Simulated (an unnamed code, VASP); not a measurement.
**Te2Pt in two plane-wave programs**

One calculation is typed for both programs; each brings its own data sets. How far apart do they land? The cell is taken from a series of runs on this material, whose earlier steps may have relaxed, scaled, displaced or heated it; both programs get it as it stands.

Method: plane waves, with VASP 6.6.1 beside it; PBE, in the unnamed code.

### 1. Set-up

The cell holds 3 atoms: 1 Pt and 2 Te. Its edges and angles: a = 3.904 Å, b = 3.874 Å, c = 31.000 Å, α = 90.0°, β = 90.0°, γ = 120.2°. Vacuum lies along c.

As a file:

```cif
data_structure
_symmetry_space_group_name_H-M 'P 1'
_symmetry_Int_Tables_number 1
_cell_length_a 3.9036
_cell_length_b 3.8743
_cell_length_c 31.0000
_cell_angle_alpha 90.000
_cell_angle_beta 90.000
_cell_angle_gamma 120.250
_cell_volume 405.00
loop_
_atom_site_label
_atom_site_type_symbol
_atom_site_fract_x
_atom_site_fract_y
_atom_site_fract_z
_atom_site_occupancy
Pt1 Pt 0.33208 0.66416 0.32258 1
Te2 Te 0.66729 0.33459 0.37276 1
Te3 Te 0.66729 0.33459 0.27240 1
```

### 2. VASP: zone-centre phonons, PBE

Second derivatives magnify differences that forces hide, and they need a tight electronic threshold.

Lines of VASP's logs that name or quote its potential files are left out.

File INCAR:

```
SYSTEM = Te2Pt
PREC = Accurate
ENCUT = 500
EDIFF = 1E-08
NELM = 120
ISMEAR = 1
SIGMA = 0.2
LREAL = .FALSE.
ALGO = Normal
GGA = PE
NBANDS = 17
LASPH = .TRUE.
LORBIT = 11
LWAVE = .FALSE.
LCHARG = .FALSE.
ISIF = 2
IBRION = 8
GGA_COMPAT = .FALSE.
NELMDL = -8
KPAR = 2
```

File POSCAR:

```
Te2Pt
1.0
    3.9035773718      0.0000000000      0.0000000000
   -1.9517886859      3.3467911980      0.0000000000
    0.0000000000      0.0000000000     31.0000000000
Pt Te
1 2
Direct
    0.3320779891      0.6641559782      0.3225806452
    0.6672943388      0.3345886776      0.3727571964
    0.6672943388      0.3345886776      0.2724040940
```

File KPOINTS:

```
Automatic mesh
0
Gamma
12 12 1
0 0 0
```

Potentials, in the order of the species: Pt and Te (PBE family, release 64).

Started as:

```console
mpirun -np 2 vasp_std
```

Numbers of over 12 decimals in the logs are rounded to 6 here.

Log:

```text
[banner, memory and clock lines left out]
running    2 mpi-ranks, on    1 nodes
 distrk:  each k-point on    1 cores,    2 groups
 distr:  one band on    1 cores,    1 groups

 POSCAR found type information on POSCAR PtTe
 POSCAR found :  2 types and       3 ions
 LDA part: xc-table for (Slater+PW92), standard interpolation
 POSCAR, INCAR and KPOINTS ok, starting setup
 FFT: planning ... GRIDC
 FFT: planning ... GRID_SOFT
 FFT: planning ... GRID
 WAVECAR not read
 entering main loop
       N       E                     dE             d eps       ncg     rms          rms(c)
DAV:   1     0.157450506934E+03    0.15745E+03   -0.62524E+03  1462   0.852E+02
DAV:   2     0.521318459490E+01   -0.15224E+03   -0.14447E+03  2414   0.145E+02
DAV:   3    -0.125778426247E+02   -0.17791E+02   -0.17591E+02  1867   0.608E+01
DAV:   4    -0.129192207095E+02   -0.34138E+00   -0.33996E+00  2092   0.101E+01
DAV:   5    -0.129245284529E+02   -0.53077E-02   -0.53072E-02  2372   0.122E+00
DAV:   6    -0.129245955997E+02   -0.67147E-04   -0.67146E-04  2237   0.102E-01
DAV:   7    -0.129245982835E+02   -0.26838E-05   -0.26837E-05  2380   0.177E-02
DAV:   8    -0.129245983477E+02   -0.64228E-07   -0.64168E-07  2221   0.206E-03    0.131E+01
DAV:   9    -0.127019395439E+02    0.22266E+00   -0.14187E+00  1492   0.930E+00    0.809E+00
DAV:  10    -0.127418739424E+02   -0.39934E-01   -0.12856E+00  1743   0.963E+00    0.274E+00
DAV:  11    -0.125872327637E+02    0.15464E+00   -0.55813E-01  1652   0.613E+00    0.396E-01
DAV:  12    -0.125897181353E+02   -0.24854E-02   -0.38159E-02  1899   0.113E+00    0.288E-01
DAV:  13    -0.125890392265E+02    0.67891E-03   -0.25044E-03  1911   0.391E-01    0.125E-01
DAV:  14    -0.125890400973E+02   -0.87085E-06   -0.94676E-05  1972   0.677E-02    0.666E-02
[...]
DAV:  24    -0.125891729600E+02   -0.81100E-06   -0.34350E-08  1456   0.589E-04    0.579E-04
DAV:  25    -0.125891732689E+02   -0.30884E-06   -0.29781E-09  1504   0.336E-04    0.192E-04
DAV:  26    -0.125891734300E+02   -0.16111E-06   -0.36042E-09  1419   0.338E-04    0.237E-04
DAV:  27    -0.125891734869E+02   -0.56875E-07    0.21386E-10  1529   0.708E-05    0.104E-04
DAV:  28    -0.125891735796E+02   -0.92756E-07   -0.13211E-09  1471   0.178E-04    0.123E-04
DAV:  29    -0.125891735975E+02   -0.17903E-07    0.33778E-10  1542   0.809E-05    0.662E-05
DAV:  30    -0.125891736201E+02   -0.22569E-07    0.17519E-10  1463   0.124E-04    0.289E-05
DAV:  31    -0.125891736240E+02   -0.38763E-08    0.41585E-10  1408   0.265E-05
   1 F= -.12589174E+02 E0= -.12588046E+02  d E =-.338255E-02
 Linear response reoptimize wavefunctions to high precision
DAV:   1    -0.125891736279E+02   -0.39722E-08    0.42600E-10  1134   0.142E-05
DAV:   2    -0.125891736280E+02   -0.30013E-10    0.43306E-10  1337   0.403E-06
 Linear response DOF=           6
 Linear response progress:
  Degree of freedom:   1/  6
       N       E                     dE             d eps       ncg     rms          rms(c)
RMM:   1    -0.259336216107E+00   -0.25934E+00   -0.27614E-01  4590   0.327E+00
RMM:   2    -0.254910582301E+00    0.44256E-02   -0.62346E-03  3869   0.461E-01    0.164E-01
RMM:   3    -0.255048159243E+00   -0.13758E-03   -0.27882E-04  3824   0.105E-01    0.100E-01
RMM:   4    -0.255670695651E+00   -0.62254E-03   -0.42584E-04  3990   0.114E-01    0.180E-02
RMM:   5    -0.255600013964E+00    0.70682E-04   -0.23254E-05  4020   0.302E-02    0.788E-03
RMM:   6    -0.255581975634E+00    0.18038E-04   -0.38718E-06  4098   0.108E-02    0.168E-03
RMM:   7    -0.255570644564E+00    0.11331E-04   -0.80007E-07  4248   0.471E-03    0.101E-03
RMM:   8    -0.255561258015E+00    0.93865E-05    0.18511E-08  4176   0.146E-03    0.239E-04
RMM:   9    -0.255559679791E+00    0.15782E-05    0.19977E-08  4416   0.418E-04    0.129E-04
RMM:  10    -0.255559342293E+00    0.33750E-06   -0.16128E-08  4277   0.212E-04    0.319E-05
RMM:  11    -0.255559630273E+00   -0.28798E-06    0.67387E-09  4499   0.586E-05    0.131E-05
RMM:  12    -0.255559811988E+00   -0.18171E-06    0.65952E-09  4452   0.274E-05    0.434E-06
RMM:  13    -0.255559829074E+00   -0.17086E-07   -0.11003E-09  4570   0.139E-05    0.127E-06
RMM:  14    -0.255559828726E+00    0.34806E-09    0.15817E-09  4270   0.561E-06    0.428E-07
 first order change of Fermi-energy   0.35032E-03
 force on displaced ion       1 direction 1 :  -5.519  -0.032   0.000
 Linear response progress:
  Degree of freedom:   2/  6
       N       E                     dE             d eps       ncg     rms          rms(c)
RMM:   1    -0.259044919501E+00   -0.25904E+00   -0.27568E-01  2681   0.326E+00
RMM:   2    -0.254858447424E+00    0.41865E-02   -0.63389E-03  2243   0.463E-01    0.164E-01
RMM:   3    -0.254992875928E+00   -0.13443E-03   -0.28024E-04  2217   0.106E-01    0.100E-01
RMM:   4    -0.255617985582E+00   -0.62511E-03   -0.42244E-04  2347   0.116E-01    0.182E-02
RMM:   5    -0.255551758175E+00    0.66227E-04   -0.24081E-05  2396   0.303E-02    0.813E-03
RMM:   6    -0.255533404487E+00    0.18354E-04   -0.40212E-06  2426   0.112E-02    0.174E-03
RMM:   7    -0.255523176456E+00    0.10228E-04   -0.87588E-07  2506   0.473E-03    0.105E-03
RMM:   8    -0.255515382041E+00    0.77944E-05    0.37834E-12  2544   0.120E-03    0.478E-04
RMM:   9    -0.255510926651E+00    0.44554E-05   -0.38936E-08  2568   0.702E-04    0.130E-04
[...]
RMM:   3    -0.282406465181E+00   -0.13359E-03   -0.47586E-04  2503   0.115E-01    0.115E-01
RMM:   4    -0.282561514340E+00   -0.15505E-03   -0.26804E-04  2517   0.680E-02    0.714E-02
RMM:   5    -0.282821410373E+00   -0.25990E-03   -0.13768E-04  2553   0.562E-02    0.771E-03
RMM:   6    -0.282809391050E+00    0.12019E-04   -0.37325E-06  2524   0.115E-02    0.498E-03
RMM:   7    -0.282786450450E+00    0.22941E-04   -0.23115E-06  2528   0.800E-03    0.138E-03
RMM:   8    -0.282789410707E+00   -0.29603E-05   -0.32080E-07  2543   0.321E-03    0.954E-04
RMM:   9    -0.282784970576E+00    0.44401E-05   -0.32101E-08  2593   0.101E-03    0.388E-04
RMM:  10    -0.282784780817E+00    0.18976E-06   -0.25110E-08  2580   0.551E-04    0.165E-04
RMM:  11    -0.282785387713E+00   -0.60690E-06   -0.53340E-08  2624   0.299E-04    0.350E-05
RMM:  12    -0.282785357092E+00    0.30620E-07   -0.44924E-08  2721   0.677E-05    0.358E-05
RMM:  13    -0.282785411797E+00   -0.54705E-07    0.84926E-09  2744   0.108E-04    0.206E-05
RMM:  14    -0.282785461986E+00   -0.50189E-07   -0.27824E-08  2795   0.897E-05    0.335E-05
RMM:  15    -0.282785437204E+00    0.24782E-07   -0.29631E-09  2752   0.469E-05    0.152E-05
RMM:  16    -0.282785416263E+00    0.20941E-07    0.53045E-09  2778   0.341E-05    0.498E-06
RMM:  17    -0.282785412274E+00    0.39891E-08   -0.66840E-09  2482   0.799E-06    0.273E-06
 first order change of Fermi-energy  -0.27825E-03
 force on displaced ion       1 direction 3 :  -0.000   0.000  -5.158
 Linear response progress:
  Degree of freedom:   4/  6
       N       E                     dE             d eps       ncg     rms          rms(c)
RMM:   1    -0.410731058278E-01   -0.41073E-01    0.30110E-02  6200   0.104E+00
RMM:   2    -0.405181288037E-01    0.55498E-03   -0.18654E-03  4107   0.222E-01    0.756E-02
RMM:   3    -0.404355938748E-01    0.82535E-04   -0.12368E-04  4093   0.599E-02    0.482E-02
RMM:   4    -0.403637371929E-01    0.71857E-04   -0.28644E-05  4261   0.275E-02    0.160E-02
RMM:   5    -0.403455095852E-01    0.18228E-04   -0.30627E-06  4419   0.884E-03    0.450E-03
RMM:   6    -0.403439601450E-01    0.15494E-05    0.13795E-07  4479   0.332E-03    0.179E-03
RMM:   7    -0.403437886069E-01    0.17154E-06    0.83618E-08  4495   0.966E-04    0.112E-03
RMM:   8    -0.403433999440E-01    0.38866E-06    0.78421E-08  4446   0.460E-04    0.240E-04
RMM:   9    -0.403433311234E-01    0.68821E-07   -0.26569E-08  4502   0.330E-04    0.883E-05
RMM:  10    -0.403432897431E-01    0.41380E-07    0.27017E-09  4519   0.944E-05    0.180E-05
RMM:  11    -0.403433043729E-01   -0.14630E-07   -0.16761E-08  4550   0.301E-05    0.779E-06
RMM:  12    -0.403433177611E-01   -0.13388E-07   -0.13713E-08  4633   0.117E-05    0.459E-06
RMM:  13    -0.403433323152E-01   -0.14554E-07    0.53697E-10  4392   0.889E-06    0.114E-06
RMM:  14    -0.403433321270E-01    0.18823E-09    0.35437E-09  4028   0.360E-06    0.763E-07
 first order change of Fermi-energy  -0.36648E-03
 force on displaced ion       2 direction 1 :  -3.241  -0.006   0.005
 Linear response progress:
  Degree of freedom:   5/  6
       N       E                     dE             d eps       ncg     rms          rms(c)
RMM:   1    -0.409463419327E-01   -0.40946E-01    0.28254E-02  3587   0.103E+00
RMM:   2    -0.403226565050E-01    0.62369E-03   -0.18156E-03  2387   0.221E-01    0.745E-02
RMM:   3    -0.402389292863E-01    0.83727E-04   -0.11079E-04  2366   0.598E-02    0.474E-02
RMM:   4    -0.401648978745E-01    0.74031E-04   -0.21367E-05  2500   0.271E-02    0.164E-02
RMM:   5    -0.401459886431E-01    0.18909E-04   -0.35807E-06  2586   0.103E-02    0.594E-03
RMM:   6    -0.401440178534E-01    0.19708E-05   -0.13624E-06  2570   0.466E-03    0.339E-03
RMM:   7    -0.401433716409E-01    0.64621E-06   -0.20714E-07  2592   0.218E-03    0.955E-04
RMM:   8    -0.401429881860E-01    0.38345E-06   -0.43344E-08  2631   0.612E-04    0.219E-04
RMM:   9    -0.401427717897E-01    0.21640E-06    0.14147E-08  2637   0.239E-04    0.642E-05
RMM:  10    -0.401427361584E-01    0.35631E-07   -0.25097E-09  2628   0.850E-05    0.426E-05
RMM:  11    -0.401427008270E-01    0.35331E-07   -0.99223E-09  2596   0.557E-05    0.106E-05
RMM:  12    -0.401427140195E-01   -0.13193E-07   -0.29919E-08  2663   0.214E-05    0.654E-06
RMM:  13    -0.401427265815E-01   -0.12562E-07   -0.19756E-09  2617   0.222E-05    0.576E-06
RMM:  14    -0.401427272531E-01   -0.67161E-09    0.20331E-09  2642   0.838E-06    0.306E-06
 first order change of Fermi-energy  -0.81196E-02
 force on displaced ion       2 direction 2 :  -0.000  -3.267  -0.004
 Linear response progress:
  Degree of freedom:   6/  6
       N       E                     dE             d eps       ncg     rms          rms(c)
RMM:   1    -0.758980595276E-01   -0.75898E-01    0.35650E-02  3404   0.102E+00
RMM:   2    -0.755832538218E-01    0.31481E-03   -0.17211E-03  2357   0.224E-01    0.197E-01
RMM:   3    -0.754229746286E-01    0.16028E-03   -0.26597E-04  2556   0.815E-02    0.124E-01
RMM:   4    -0.754166020291E-01    0.63726E-05   -0.31487E-04  2605   0.700E-02    0.745E-02
RMM:   5    -0.752952525794E-01    0.12135E-03   -0.93863E-05  2573   0.410E-02    0.156E-02
RMM:   6    -0.752962710343E-01   -0.10185E-05   -0.31808E-06  2550   0.939E-03    0.108E-02
RMM:   7    -0.753024783652E-01   -0.62073E-05   -0.23124E-06  2598   0.839E-03    0.367E-03
RMM:   8    -0.753013789468E-01    0.10994E-05   -0.57560E-07  2603   0.435E-03    0.928E-04
RMM:   9    -0.753020725910E-01   -0.69364E-06    0.22868E-08  2600   0.104E-03    0.585E-04
RMM:  10    -0.753032298591E-01   -0.11573E-05   -0.25447E-08  2616   0.507E-04    0.303E-04
RMM:  11    -0.753045270331E-01   -0.12972E-05    0.65342E-09  2621   0.289E-04    0.136E-04
RMM:  12    -0.753063127946E-01   -0.17858E-05   -0.89986E-08  2668   0.341E-04    0.106E-04
RMM:  13    -0.753069736065E-01   -0.66081E-06   -0.28558E-07  2726   0.175E-04    0.842E-05
RMM:  14    -0.753076825771E-01   -0.70897E-06   -0.97417E-08  2705   0.137E-04    0.348E-05
RMM:  15    -0.753077449676E-01   -0.62391E-07   -0.21497E-07  2793   0.800E-05    0.221E-05
RMM:  16    -0.753077618761E-01   -0.16908E-07   -0.78734E-08  2752   0.325E-05    0.115E-05
RMM:  17    -0.753077733945E-01   -0.11518E-07   -0.16349E-08  2837   0.416E-05    0.549E-06
RMM:  18    -0.753077762631E-01   -0.28687E-08   -0.51421E-08  2560   0.142E-05    0.288E-06
 first order change of Fermi-energy  -0.10541E+01
 force on displaced ion       2 direction 3 :   0.000  -0.031  -7.029
 Linear response finished
```

Hardware: 2 MPI ranks of AMD EPYC 9R45 (Zen 5), shared host.

OUTCAR, selected parts (step 2):

```text
ion  position               nearest neighbor table
   1  0.332  0.664  0.323-   3 2.73   3 2.73   2 2.73   2 2.73   3 2.73   2 2.73
   2  0.667  0.335  0.373-   1 2.73   1 2.73   1 2.73   3 3.11
   3  0.667  0.335  0.272-   1 2.73   1 2.73   1 2.73   2 3.11

  LATTYP: Found a base centered orthorhombic cell.
 ALAT       =     3.9035773718
 B/A-ratio  =     1.7147302995
 C/A-ratio  =     7.9414334718

 Subroutine GETGRP returns: Found  4 space group operations
 (whereof  2 operations were pure point group operations)

The static configuration has the point symmetry C_1h.
 The point group associated with its full space group is C_2v.

 Found     43 irreducible k-points:

   k-points           NKPTS =     43   k-points in BZ     NKDIM =     43   number of bands    NBANDS=     17

   dimension x,y,z NGX =    28 NGY =   28 NGZ =  240
   dimension x,y,z NGXF=    56 NGYF=   56 NGZF=  480

   ENCUT  =  500.0 eV  36.75 Ry    6.06 a.u.   7.12  7.06 56.52*2*pi/ulx,y,z

   NELECT =      22.0000    total number of electrons

 k-points in reciprocal lattice and weights: Automatic mesh
   0.00000000  0.00000000  0.00000000       0.007
   0.08333333  0.00000000  0.00000000       0.028
   0.16666667 -0.00000000  0.00000000       0.028
   0.25000000 -0.00000000  0.00000000       0.028
   0.33333333 -0.00000000  0.00000000       0.028
   0.41666667 -0.00000000  0.00000000       0.028
   0.50000000 -0.00000000  0.00000000       0.014
   0.00000000  0.08333333  0.00000000       0.014
   0.08333333  0.08333333  0.00000000       0.028
[...]
0.16666667  0.41666667  0.00000000       0.014
   0.00000000  0.50000000  0.00000000       0.007

 average (electrostatic) potential at core
       1 -76.2627       2 -97.1581       3 -97.1581

  Total        0.0548476      0.3149906     -0.0749241      0.0000000      0.0000000      0.0000000
  in kB        0.2169777      1.2461063     -0.2964007      0.0000000      0.0000000      0.0000000
  external PRESSURE =       0.3888944 kB  Pullay stress =       0.0000000 kB

  energy-cutoff  :      500.00
  volume of cell :      405.00
      direct lattice vectors                 reciprocal lattice vectors
     3.903577372  0.000000000  0.000000000     0.256175273  0.149396831  0.000000000
    -1.951788686  3.346791198  0.000000000     0.000000000  0.298793663  0.000000000
     0.000000000  0.000000000 31.000000000     0.000000000  0.000000000  0.032258065

 POSITION                                       TOTAL-FORCE (eV/Angst)
 -----------------------------------------------------------------------------------
      0.00000      2.22279     10.00000         0.000000      0.000818      0.000000
      1.95179      1.11980     11.55547        -0.000000     -0.000409     -0.019619
      1.95179      1.11980      8.44453        -0.000000     -0.000409      0.019619
 -----------------------------------------------------------------------------------
    total drift:                                0.000000     -0.000328      0.000006

 Eigenvectors and eigenvalues of the dynamical matrix
 ----------------------------------------------------

   1 f  =    4.688992 THz    29.461803 2PiTHz  156.407926 cm-1    19.392103 meV
             X         Y         Z           dx          dy          dz
      0.000000  2.222791 10.000000     0.000000    0.018972    0.000000
      1.951789  1.119798 11.555473    -0.000000   -0.011599   -0.706884
      1.951789  1.119798  8.444527    -0.000000   -0.011599    0.706884

   2 f  =    3.527297 THz    22.162661 2PiTHz  117.657964 cm-1    14.587722 meV
             X         Y         Z           dx          dy          dz
      0.000000  2.222791 10.000000     0.000000    0.752773    0.000000
      1.951789  1.119798 11.555473    -0.000000   -0.465136    0.017734
      1.951789  1.119798  8.444527    -0.000000   -0.465136   -0.017734

   3 f  =    3.492592 THz    21.944600 2PiTHz  116.500317 cm-1    14.444192 meV
             X         Y         Z           dx          dy          dz
      0.000000  2.222791 10.000000    -0.752902    0.000000   -0.000000
      1.951789  1.119798 11.555473     0.465370   -0.000000    0.000000
      1.951789  1.119798  8.444527     0.465370   -0.000000    0.000000

   4 f  =    3.377869 THz    21.223775 2PiTHz  112.673572 cm-1    13.969736 meV
             X         Y         Z           dx          dy          dz
      0.000000  2.222791 10.000000    -0.000000    0.000000    0.752317
      1.951789  1.119798 11.555473     0.000000    0.022260   -0.465311
      1.951789  1.119798  8.444527     0.000000   -0.022260   -0.465311

   5 f  =    2.670310 THz    16.778056 2PiTHz   89.071970 cm-1    11.043512 meV
             X         Y         Z           dx          dy          dz
      0.000000  2.222791 10.000000    -0.000000    0.000000   -0.000000
      1.951789  1.119798 11.555473    -0.707107    0.000000   -0.000000
      1.951789  1.119798  8.444527     0.707107   -0.000000   -0.000000

   6 f  =    2.668296 THz    16.765397 2PiTHz   89.004770 cm-1    11.035180 meV
             X         Y         Z           dx          dy          dz
      0.000000  2.222791 10.000000    -0.000000   -0.000000   -0.023711
      1.951789  1.119798 11.555473     0.000000    0.706756    0.014642
      1.951789  1.119798  8.444527    -0.000000   -0.706756    0.014642

   7 f/i=    0.000361 THz     0.002268 2PiTHz    0.012043 cm-1     0.001493 meV
             X         Y         Z           dx          dy          dz
      0.000000  2.222791 10.000000     0.658133   -0.000000   -0.000000
      1.951789  1.119798 11.555473     0.532382   -0.000000   -0.000000
      1.951789  1.119798  8.444527     0.532382   -0.000000   -0.000000

   8 f/i=    0.000739 THz     0.004642 2PiTHz    0.024644 cm-1     0.003056 meV
             X         Y         Z           dx          dy          dz
      0.000000  2.222791 10.000000    -0.000000    0.000000   -0.658375
      1.951789  1.119798 11.555473    -0.000000   -0.000017   -0.532232
      1.951789  1.119798  8.444527    -0.000000    0.000017   -0.532232

   9 f/i=    0.001149 THz     0.007217 2PiTHz    0.038315 cm-1     0.004750 meV
             X         Y         Z           dx          dy          dz
      0.000000  2.222791 10.000000    -0.000000   -0.658006   -0.000000
      1.951789  1.119798 11.555473    -0.000000   -0.532460   -0.000093
      1.951789  1.119798  8.444527    -0.000000   -0.532460    0.000093

 ELASTIC MODULI CONTR FROM IONIC RELAXATION (kBar)
 Direction    XX          YY          ZZ          XY          YZ          ZX
 --------------------------------------------------------------------------------
 XX        -118.0260    -49.9845   -136.9907      0.0000      0.0000      0.0000
 YY         -49.9845   -107.1576   -130.6303     -0.0000     -0.0000      0.0000
 ZZ        -136.9907   -130.6303   -220.3223     -0.0000     -0.0000      0.0000
 XY           0.0000     -0.0000     -0.0000    -34.0956     -0.0000     -0.0000
 YZ           0.0000     -0.0000     -0.0000     -0.0000    -64.7881     -0.0000
 ZX           0.0000      0.0000      0.0000     -0.0000     -0.0000    -64.3691
 --------------------------------------------------------------------------------
```

(Part 1 of 2 ends here.)

[Lines on the potential files, build, host, timing and source positions are cut from VASP's logs without a mark.]

[Logs are printed without paths, hosts, clocks, repeated set-up lines and the standing remarks that a program may print on its own settings, such as how far it seeks lower states.]

[Hosts, paths, dates, database ids (printed as entryN), source tags and the programs' standing remarks are cut or masked in the printed files.]

[VASP runs that did not converge can be left out without a line of their own.]
